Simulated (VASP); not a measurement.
Level of theory: LDA (Ceperley-Alder, Perdew-Zunger), VASP's LDA PAW potentials (set 64) (plane waves; VASP).

The input files of a VASP run:

### KPOINTS
```
Regular mesh
0
Gamma
 6 6 6
0 0 0
```

### INCAR
```
SIGMA  =  0.1   # width (eV)
PREC  =  Accurate
SYSTEM  =  Sc3InN
LREAL  =  F   # projection in real space or not
LCHARG  =  F
LWAVE  =  F
ISIF  =  2   # forces and stress, cell fixed
ENCUT  =  400   # plane-wave cut-off (eV)
NELM  =  100   # most electronic steps
LASPH  =  T   # aspherical one-centre terms
EDIFF  =  1E-6   # SCF stop (eV)
ALGO  =  Normal   # blocked Davidson
ISMEAR  =  -1   # Fermi-Dirac
LMAXMIX  =  4   # l cut-off of mixed one-centre charges
```

POSCAR:
```
Sc3InN
1
    4.4059420000     0.0000000000     0.0000000000
    0.0000000000     4.4059420000     0.0000000000
    0.0000000000     0.0000000000     4.4059420000
In N Sc
1 1 3
Direct
 -0.0083500000   0.0116950000   0.0120120000
  0.5046700000   0.4942740000   0.5011310000
  0.5084950000   0.4853980000   0.0065840000
 -0.0144070000   0.5063050000   0.4893430000
  0.5095920000   0.0023280000   0.4909300000
```

POTCAR, in this order: In_d N Sc_sv (LDA.64 set). Program: vasp_std.

Output of the run:

### OSZICAR
```
       N       E                     dE             d eps       ncg     rms          rms(c)
DAV:   1     0.869598881470E+03    0.86960E+03   -0.19837E+04  6744   0.171E+03
DAV:   2     0.601934056252E+02   -0.80941E+03   -0.80192E+03  9544   0.796E+02
DAV:   3    -0.387342634332E+02   -0.98928E+02   -0.97417E+02 11264   0.332E+02
DAV:   4    -0.457013208630E+02   -0.69671E+01   -0.68421E+01 10792   0.741E+01
DAV:   5    -0.459827340241E+02   -0.28141E+00   -0.27869E+00 11186   0.172E+01    0.192E+01
DAV:   6    -0.392741313054E+02    0.67086E+01   -0.43218E+01 10068   0.427E+01    0.771E+00
DAV:   7    -0.389343731675E+02    0.33976E+00   -0.26272E+00 10680   0.129E+01    0.415E+00
DAV:   8    -0.388308526242E+02    0.10352E+00   -0.42928E-01  9980   0.536E+00    0.958E-01
DAV:   9    -0.388193132370E+02    0.11539E-01   -0.73950E-02 12000   0.201E+00    0.543E-01
DAV:  10    -0.388175804570E+02    0.17328E-02   -0.80846E-03 10224   0.702E-01    0.229E-01
DAV:  11    -0.388174470914E+02    0.13337E-03   -0.21234E-03 11216   0.338E-01    0.693E-02
DAV:  12    -0.388174363289E+02    0.10762E-04   -0.14584E-04 10624   0.148E-01    0.361E-02
DAV:  13    -0.388174330765E+02    0.32524E-05   -0.37000E-05 10928   0.509E-02    0.977E-03
DAV:  14    -0.388174330663E+02    0.10208E-07   -0.33790E-06  7618   0.190E-02
   1 F= -.38817433E+02 E0= -.38777246E+02  d E =-.803740E-01
```

File OUTCAR:
```
------------------------ aborting loop because EDIFF is reached ----------------------------------------
  FORCE on cell =-STRESS in cart. coord.  units (eV):
  Direction    XX          YY          ZZ          XY          YZ          ZX
  --------------------------------------------------------------------------------------
  Total       -1.0733890     -1.3850651     -1.4421534     -0.1187256     -0.0090910     -0.0530505
  in kB      -20.1071913    -25.9456429    -27.0150464     -2.2240200     -0.1702973     -0.9937647
  external PRESSURE =     -24.3559602 kB  Pullay stress =       0.0000000 kB
  volume of cell :       85.53
      direct lattice vectors                 reciprocal lattice vectors
     4.405942000  0.000000000  0.000000000     0.226966220  0.000000000  0.000000000
     0.000000000  4.405942000  0.000000000     0.000000000  0.226966220  0.000000000
     0.000000000  0.000000000  4.405942000     0.000000000  0.000000000  0.226966220
  FREE ENERGIE OF THE ION-ELECTRON SYSTEM (eV)
  ---------------------------------------------------
  free  energy   TOTEN  =       -38.8174330663 eV

  energy  without entropy=      -38.7370590871  energy(sigma->0) =      -38.77724608
```
(Selected blocks of OUTCAR.)

At this cut-off the stress carries a Pulay error, which pulls relaxed volumes low.

The structure comes from a measured Sc3InN entry of the Crystallography Open Database, whose conditions weren't checked. The cell was not relaxed at this level, atoms are displaced from their ideal sites. The electron count is odd and the run is not spin-polarised, which forces a metal.
